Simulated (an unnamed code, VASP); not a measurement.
# RbGe6 in VASP and in the unnamed code

The input INCAR:

```
PREC = Accurate ; ENCUT = 600
EDIFF = 1E-7 ; ISMEAR = 0
SIGMA = 0.1 ; LREAL = F
LASPH = T ; NELM = 100
ALGO = Normal ; ISIF = 3
LWAVE = F ; LCHARG = F
GGA = PE ; IBRION = 2
NSW = 100 ; EDIFFG = -0.01
```

Contents of KPOINTS:

```
Automatic mesh
0
Gamma
  8 8 8
```

The input POSCAR:

```
RbGe6
1.0
   -3.5975991416      3.5975991416      3.5975991416
    3.5975991416     -3.5975991416      3.5975991416
    3.5975991416      3.5975991416     -3.5975991416
Rb Ge
1 6
Direct
    0.0000000000      0.0000000000      0.0000000000
    0.5000000000      0.7500000000      0.2500000000
    0.7500000000      0.2500000000      0.5000000000
    0.7500000000      0.5000000000      0.2500000000
    0.5000000000      0.2500000000      0.7500000000
    0.2500000000      0.7500000000      0.5000000000
    0.2500000000      0.5000000000      0.7500000000
```

Input for the unnamed code:

```yaml
crystal:
  lattice:
    - [-3.5975991416, 3.5975991416, 3.5975991416]
    - [3.5975991416, -3.5975991416, 3.5975991416]
    - [3.5975991416, 3.5975991416, -3.5975991416]
  atoms:
    - { symbol: Rb, position: [0.0, 0.0, 0.0] }
    - { symbol: Ge, position: [0.5, 0.75, 0.25] }
    - { symbol: Ge, position: [0.75, 0.25, 0.5] }
    - { symbol: Ge, position: [0.75, 0.5, 0.25] }
    - { symbol: Ge, position: [0.5, 0.25, 0.75] }
    - { symbol: Ge, position: [0.25, 0.75, 0.5] }
    - { symbol: Ge, position: [0.25, 0.5, 0.75] }
basis:
  ecutwfc: 420
kpoints:
  mp_grid: { grid: [8, 8, 8] }
hamiltonian:
  xc: pbe
scf:
  occupations: { method: gaussian, width: 0.1 }
output:
  forces: true
  stress: true
  eigenvalues: true
relax:
  adjacent_minimum: "off"
  f_tol: 0.01
  max_steps: 80
  cell: { stress_tol: 0.05 }
```

Alike in both runs: task relaxation of cell and atoms; functional PBE; k mesh 8 × 8 × 8; occupations gaussian, width 0.1 eV; no spin polarisation.

```csv
,VASP,unnamed code
version,VASP 6.6.1,unnamed code
potentials or method,"VASP PAW PBE potentials, release 64 (Rb_sv, Ge_d)","scalar-relativistic, plane waves, PAW"
plane-wave cutoff (eV),600,420
valence electrons in the cell,93,93
```

```csv
,VASP,unnamed code,unnamed code less VASP
"gap on the k mesh at the Fermi level, each at its own relaxed structure (eV)",none,none,-
relaxed volume (Å³/atom),26.65,26.64,-0.017
relaxed cell length with the largest relative difference (Å),6.235,6.233,-0.0013
```

A gap of «none» marks a metal or a gap that the smearing closes.

Run times:

- unnamed code: 54 s of wall time on 1 thread of an Arm Neoverse V1, started by `dft run input.yaml --threads 1 --pin off --max-ram 2048MiB --backend cpu --events-out ev --progress --plain --runs-dir out`.

Each time is that of a single run on a host shared with other jobs, which can slow it. The unnamed code's time covers its whole relaxation, of 3 steps. The unnamed code was a development build. These times show the scale of the cost.
